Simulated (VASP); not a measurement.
# Driving VASP from ASE on Nb2InC

Do ASE scripts that read Nb2InC from different structure formats give one answer, and do several routes find one equilibrium volume? All runs use r2SCAN. Left out of this account: 1 further run (fields: a reference on another mesh). The start is a computed cell from the Materials Project.

Method: r2SCAN; plane waves and PAW (Nb_sv, In_d, C), in VASP 6.6.1.

### 1. Starting point

It takes space group P6_3/mmc (No. 194, hexagonal). The conventional cell has a = 3.194 Å, b = 3.194 Å, c = 14.454 Å, α = 90.00°, β = 90.00°, γ = 120.00°. Nearest to Nb lie 3 C at 2.20 Å and 3 Nb at 3.03 Å and 3 In at 3.03 Å. In has 6 Nb at 3.03 Å and 6 In at 3.19 Å nearest. Nearest to C lie 6 Nb at 2.20 Å. Farther neighbours are not listed.

### 2. Total energy, forces and stress (r2SCAN, through ASE)

A single point through ASE, with the structure read from an extended xyz file.

run.py

```python
import numpy as np
from ase.calculators.vasp import Vasp
from ase.io import read
from ase.dft.bandgap import bandgap

atoms = read('Nb2InC.xyz')

calc = Vasp(
    xc='r2scan',
    pp='PBE',
    prec='Accurate',
    encut=520,
    ediff=1e-06,
    nelm=100,
    ismear=-1,
    sigma=0.05,
    lreal=False,
    algo='Normal',
    lasph=True,
    nbands=53,
    lorbit=11,
    lwave=False,
    lcharg=False,
    kpar=8,
    isif=2,
    pp_version='64',
    setups={'Nb': '_sv', 'In': '_d', 'C': ''},
    kpts=(11, 11, 2),
    gamma=True,
    txt='vasp.out',
)
atoms.calc = calc

print("energy (eV):", round(atoms.get_potential_energy(), 6))
print("Fermi level (eV):", round(calc.get_fermi_level(), 4))
print("forces (eV/A):")
print(np.round(atoms.get_forces(), 4))
print("stress (GPa, Voigt, tension positive):", np.round(atoms.get_stress() * 160.21766, 3))
gap, p1, p2 = bandgap(calc, direct=False)
print("gap on the mesh (eV):", round(gap, 4))
```

Nb2InC.xyz

```xyz
8
Lattice="3.1937601701 0.0000000000 0.0000000000 -1.5968800850 2.7658774409 0.0000000000 0.0000000000 0.0000000000 14.4540475300" Properties=species:S:1:pos:R:3 pbc="T T T"
Nb     1.5968801010      0.9219591377     13.2499200007
Nb    -0.0000000159      1.8439183032      1.2041275293
Nb    -0.0000000159      1.8439183032      6.0228962357
Nb     1.5968801010      0.9219591377      8.4311512943
In     1.5968801010      0.9219591377      3.6135118825
In    -0.0000000159      1.8439183032     10.8405356475
C      0.0000000000      0.0000000000      0.0000000000
C      0.0000000000      0.0000000000      7.2270237650
```

Potentials, in the order of the species: Nb_sv, In_d and C (PBE family, release 64).

Run with:

```
> export ASE_VASP_COMMAND="mpirun -np 8 vasp_std"
> python run.py
```

What it wrote:

```text
energy (eV): -168.608242
Fermi level (eV): 10.8962
forces (eV/A):
[[ 0.     -0.      0.2947]
 [ 0.     -0.     -0.2947]
 [ 0.      0.      0.2947]
 [ 0.     -0.     -0.2947]
 [-0.      0.      0.    ]
 [-0.      0.      0.    ]
 [-0.      0.      0.    ]
 [-0.      0.      0.    ]]
stress (GPa, Voigt, tension positive): [2.54  2.54  1.996 0.    0.    0.   ]
gap on the mesh (eV): 0.0
```

It took 55 s on 8 MPI ranks of Intel Xeon 6975P-C (Granite Rapids), shared host; peak memory 3.1 GiB.

Lines that name or quote the potential files are left out of all logs, and their timing lines are given in words.

ASE turned this into the INCAR:

```
ENCUT = 520.000000
SIGMA = 0.050000
EDIFF = 1.00e-06
ALGO = Normal
METAGGA = R2SCAN
PREC = Accurate
ISIF = 2
ISMEAR = -1
KPAR = 8
LORBIT = 11
NBANDS = 53
NELM = 100
LASPH = .TRUE.
LCHARG = .FALSE.
LWAVE = .FALSE.
LREAL = .FALSE.
```

The KPOINTS that ASE wrote:

```
KPOINTS created by Atomic Simulation Environment
0
Gamma
11 11 2
0 0 0
```

vasp.out:

```text
[banner, memory and clock lines left out]
running    8 mpi-ranks, on    1 nodes
 distrk:  each k-point on    1 cores,    8 groups
 distr:  one band on    1 cores,    1 groups

 POSCAR found type information on POSCAR NbInC
 POSCAR found :  3 types and       8 ions
|                                                                             |
|           W    W    AA    RRRRR   N    N  II  N    N   GGGG   !!!           |
|           W    W   A  A   R    R  NN   N  II  NN   N  G    G  !!!           |
|           W    W  A    A  R    R  N N  N  II  N N  N  G       !!!           |
|           W WW W  AAAAAA  RRRRR   N  N N  II  N  N N  G  GGG   !            |
|           WW  WW  A    A  R   R   N   NN  II  N   NN  G    G                |
|           W    W  A    A  R    R  N    N  II  N    N   GGGG   !!!           |
|                                                                             |
|     For optimal performance we recommend to set                             |
|       NCORE = 2 up to number-of-cores-per-socket                            |
|     NCORE specifies how many cores store one orbital (NPAR=cpu/NCORE).      |
|     This setting can greatly improve the performance of VASP for DFT.       |
|     The default, NCORE=1 might be grossly inefficient on modern             |
|     multi-core architectures or massively parallel machines. Do your        |
|     Unfortunately you need to use the default for GW and RPA                |
|     calculations (for HF NCORE is supported but not extensively tested      |
|     yet).                                                                   |
|                                                                             |

|                                                                             |
|               ----> ADVICE to this user running VASP <----                  |
|                                                                             |
|     You enforced a specific xc type in the INCAR file but a different       |
|     [... a line on the potential file left out ...]
|     I HOPE YOU KNOW WHAT YOU ARE DOING!                                     |
|                                                                             |

 LDA part: xc-table for (None), standard interpolation
 POSCAR, INCAR and KPOINTS ok, starting setup
 FFT: planning ... GRIDC
 FFT: planning ... GRID_SOFT
 FFT: planning ... GRID
 WAVECAR not read
 entering main loop
       N       E                     dE             d eps       ncg     rms          rms(c)
DAV:   1     0.122871915337E+04    0.12287E+04   -0.43297E+04  3392   0.209E+03
DAV:   2     0.135864268073E+02   -0.12151E+04   -0.11853E+04  3400   0.722E+02
DAV:   3    -0.183419369172E+03   -0.19701E+03   -0.19066E+03  4681   0.270E+02
DAV:   4    -0.205655592382E+03   -0.22236E+02   -0.21825E+02  5680   0.847E+01
DAV:   5    -0.207258058609E+03   -0.16025E+01   -0.15924E+01  6448   0.184E+01    0.252E+01
DAV:   6    -0.167992223014E+03    0.39266E+02   -0.48247E+01  5136   0.464E+01    0.977E+00
DAV:   7    -0.168547031318E+03   -0.55481E+00   -0.34665E+00  4688   0.994E+00    0.308E+00
DAV:   8    -0.168588636255E+03   -0.41605E-01   -0.28545E-01  5632   0.251E+00    0.199E+00
DAV:   9    -0.168618028611E+03   -0.29392E-01   -0.59519E-02  4984   0.147E+00    0.484E-01
DAV:  10    -0.168622212514E+03   -0.41839E-02   -0.14178E-02  6096   0.564E-01    0.312E-01
DAV:  11    -0.168622738376E+03   -0.52586E-03   -0.13803E-03  5136   0.218E-01    0.118E-01
DAV:  12    -0.168622760520E+03   -0.22144E-04   -0.28233E-04  5488   0.873E-02    0.167E-02
DAV:  13    -0.168622760336E+03    0.18452E-06   -0.20290E-05  4424   0.231E-02    0.195E-02
DAV:  14    -0.168622759231E+03    0.11049E-05   -0.40341E-06  3720   0.113E-02    0.510E-03
DAV:  15    -0.168622758414E+03    0.81729E-06   -0.67505E-07  2776   0.721E-03
   1 F= -.16862276E+03 E0= -.16860824E+03  d E =-.290318E-01
```

From OUTCAR (step 2):

```text
ion  position               nearest neighbor table
   1  0.667  0.333  0.917-   7 2.20   7 2.20   7 2.20   2 3.03   2 3.03   2 3.03   6 3.03   6 3.03
                             6 3.03
   2  0.333  0.667  0.083-   7 2.20   7 2.20   7 2.20   1 3.03   1 3.03   1 3.03   5 3.03   5 3.03
                             5 3.03
   3  0.333  0.667  0.417-   8 2.20   8 2.20   8 2.20   4 3.03   4 3.03   4 3.03   5 3.03   5 3.03
                             5 3.03
   4  0.667  0.333  0.583-   8 2.20   8 2.20   8 2.20   3 3.03   3 3.03   3 3.03   6 3.03   6 3.03
                             6 3.03
   5  0.667  0.333  0.250-   2 3.03   3 3.03   2 3.03   3 3.03   2 3.03   3 3.03
   6  0.333  0.667  0.750-   1 3.03   4 3.03   1 3.03   4 3.03   1 3.03   4 3.03
   7  0.000  0.000  0.000-   1 2.20   2 2.20   1 2.20   2 2.20   1 2.20   2 2.20
   8  0.000  0.000  0.500-   3 2.20   4 2.20   4 2.20   3 2.20   4 2.20   3 2.20

  LATTYP: Found a hexagonal cell.
 ALAT       =     3.1937601701
 C/A-ratio  =     4.5257147563

 Subroutine GETGRP returns: Found 24 space group operations
 (whereof 12 operations were pure point group operations)

The static configuration has the point symmetry D_3d.
 The point group associated with its full space group is D_6h.

 Found     32 irreducible k-points:

   k-points           NKPTS =     32   k-points in BZ     NKDIM =     32   number of bands    NBANDS=     53

   dimension x,y,z NGX =    24 NGY =   24 NGZ =  108
   dimension x,y,z NGXF=    48 NGYF=   48 NGZF=  216

   ENCUT  =  520.0 eV  38.22 Ry    6.18 a.u.   5.94  5.94 26.87*2*pi/ulx,y,z

   NELECT =      86.0000    total number of electrons

 k-points in reciprocal lattice and weights: KPOINTS created by Atomic Simulation Env
   0.00000000  0.00000000  0.00000000       0.004
   0.09090909  0.00000000  0.00000000       0.025
   0.18181818 -0.00000000  0.00000000       0.025
   0.27272727  0.00000000  0.00000000       0.025
   0.36363636 -0.00000000  0.00000000       0.025
   0.45454545 -0.00000000  0.00000000       0.025
   0.09090909  0.09090909  0.00000000       0.025
   0.18181818  0.09090909  0.00000000       0.050
   0.27272727  0.09090909  0.00000000       0.050
[...]
0.27272727  0.27272727  0.50000000       0.025
   0.36363636  0.27272727  0.50000000       0.025

 average (electrostatic) potential at core
       1 -83.4624       2 -83.4624       3 -83.4624       4 -83.4624       5 -95.7962
       6 -95.7962       7 -46.1202       8 -46.1202

 E-fermi :  10.8962

 k-point     1 :       0.0000    0.0000    0.0000
  band No.  band energies     occupation
    ...
     40      10.0602      2.00000
     41      10.4055      1.99989
     42      10.4055      1.99989
     43      10.4151      1.99987
     44      10.4151      1.99987
     45      11.7882      0.00000
     46      11.7882      0.00000
     47      11.9048      0.00000
     48      11.9048      0.00000
     49      13.0138      0.00000
    ...

 k-point     2 :       0.0909    0.0000    0.0000
  band No.  band energies     occupation
    ...
     40      10.0505      2.00000
     41      10.0876      2.00000
     42      10.1985      2.00000
     43      10.5572      1.99773
     44      10.5712      1.99700
     45      11.3535      0.00021
     46      11.6768      0.00000
     47      11.6879      0.00000
     48      11.8372      0.00000
     49      13.0410      0.00000
    ...

 k-point     3 :       0.1818   -0.0000    0.0000
  band No.  band energies     occupation
    ...
     40       9.3410      2.00000
     41       9.9519      2.00000
     42      10.5032      1.99923
     43      10.6720      1.97769
     44      10.9165      0.79969
     45      10.9763      0.33563
     46      11.5333      0.00001
     47      11.7704      0.00000
     48      11.9513      0.00000
     49      13.0422      0.00000
    ...

  Total       -2.0237895     -2.0237895     -1.5907419     -0.0000000      0.0000000     -0.0000000
  in kB      -25.3951752    -25.3951752    -19.9611514     -0.0000000      0.0000000     -0.0000000
  external PRESSURE =     -23.5838339 kB  Pullay stress =       0.0000000 kB

  energy-cutoff  :      520.00
  volume of cell :      127.68
      direct lattice vectors                 reciprocal lattice vectors
     3.193760170  0.000000000  0.000000000     0.313110549  0.180774460  0.000000000
    -1.596880085  2.765877441  0.000000000     0.000000000  0.361548919  0.000000000
     0.000000000  0.000000000 14.454047530     0.000000000  0.000000000  0.069184773

 POSITION                                       TOTAL-FORCE (eV/Angst)
 -----------------------------------------------------------------------------------
      1.59688      0.92196     13.24992         0.000000     -0.000000      0.294713
     -0.00000      1.84392      1.20413         0.000000     -0.000000     -0.294713
     -0.00000      1.84392      6.02290         0.000000      0.000000      0.294713
      1.59688      0.92196      8.43115         0.000000     -0.000000     -0.294713
      1.59688      0.92196      3.61351        -0.000000      0.000000      0.000000
     -0.00000      1.84392     10.84054        -0.000000      0.000000      0.000000
      0.00000      0.00000      0.00000        -0.000000      0.000000      0.000000
      0.00000      0.00000      7.22702        -0.000000      0.000000      0.000000
 -----------------------------------------------------------------------------------
    total drift:                               -0.000024      0.000014     -0.000001

  FREE ENERGIE OF THE ION-ELECTRON SYSTEM (eV)
  ---------------------------------------------------
  free  energy   TOTEN  =      -168.6227584137 eV

  energy  without entropy=     -168.5937265640  energy(sigma->0) =     -168.60824249

 total charge
# of ion       s       p       d       tot
------------------------------------------
    1        2.159   6.039   2.411  10.610
    2        2.159   6.039   2.411  10.610
    3        2.159   6.039   2.411  10.610
    4        2.159   6.039   2.411  10.610
    5        0.884   0.846   9.862  11.591
    6        0.884   0.846   9.862  11.591
    7        0.900   1.520   0.000   2.420
    8        0.900   1.520   0.000   2.420
--------------------------------------------------
tot         12.204  28.888  29.369  70.461

[... 3 further parts left out ...]
```

The PAW data sets were made with PBE, which is usual practice but a small mismatch for other functionals. At this level the cell is under a tension of 2.4 GPa, so at these settings it is away from equilibrium.

Numbers from this step:

* SCF cycles: 15
* electrons: 86
* bands: 53
* irreducible k-points: 32
* symmetry operations: 24
* free energy (TOTEN): -168.6228 eV
* energy at zero smearing: -168.6082 eV
* Fermi energy: 10.90 eV
* pressure: -2.358 GPa
* metallic: yes

Force by atom:

| atom | x (eV/Å) | y (eV/Å) | z (eV/Å) | size |
| --- | --- | --- | --- | --- |
| Nb1 | 0.000 | 0.000 | 0.295 | 0.295 |
| Nb2 | 0.000 | 0.000 | -0.295 | 0.295 |
| Nb3 | 0.000 | 0.000 | 0.295 | 0.295 |
| Nb4 | 0.000 | 0.000 | -0.295 | 0.295 |
| In5 | 0.000 | 0.000 | 0.000 | 0.000 |
| In6 | 0.000 | 0.000 | 0.000 | 0.000 |
| C7 | 0.000 | 0.000 | 0.000 | 0.000 |
| C8 | 0.000 | 0.000 | 0.000 | 0.000 |

The pressure is -2.36 GPa and the largest force 0.295 eV/Å, so the cell is not at a minimum at these settings.

(Continued in part 2 of 4.)

[Lines on the potential files, build, host, timing and source positions are cut from VASP's logs without a mark.]

[Logs are printed without paths, hosts, clocks, repeated set-up lines and the standing remarks that a program may print on its own settings, such as how far it seeks lower states.]

[Hosts, paths, dates, database ids (printed as entryN), source tags and the programs' standing remarks are cut or masked in the printed files.]

[A measured line is paired with the nearest computed mode of its activity, which favours agreement.]

[In band tables of VASP the shares of atoms and orbitals are scaled to a sum of 1 inside the atoms' spheres.]
